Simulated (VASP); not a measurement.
```yaml
crystal:
  lattice:
    - [0.00000, 3.22491, 3.22491]
    - [3.22491, 0.00000, 3.22491]
    - [3.22491, 3.22491, 0.00000]
  atoms:
    - { symbol: Li, position: [0.25000, 0.25000, 0.25000] }
    - { symbol: Li, position: [0.75000, 0.75000, 0.75000] }
    - { symbol: Te, position: [0.00000, 0.00000, 0.00000] }
```

Calculation: PBEsol GGA, VASP's PBE PAW potentials (set 64) (plane waves; VASP 6.6.1). Numerical set-up: 520 eV cut-off, 6×6×6 Γ-centred mesh, Gaussian smearing of 0.010 eV, potentials Li_sv Te.

Question: Give the electronic dielectric tensor ε∞ (DFPT, local fields included).

Answer: 
```
5.15  0.00  0.00
0.00  5.15  0.00
0.00  0.00  5.15
```

Question: Give the Born effective charges.

Answer: 
```
atom   Z*xx   Z*yy   Z*zz   mean
----  -----  -----  -----  -----
Li1    0.97   0.97   0.97   0.97
Li2    0.97   0.97   0.97   0.97
Te3   -1.94  -1.94  -1.94  -1.94
```

Question: And the static tensor with the ions free?

Answer: 
```
8.41  0.00  0.00
0.00  8.41  0.00
0.00  0.00  8.41
```

Question: Which frequencies do the optical Γ-point modes have (no LO-TO splitting)?

Answer: 259 (×3), 314 (×3) cm⁻¹.

The compound is Li2Te in the antifluorite structure. It was relaxed first.
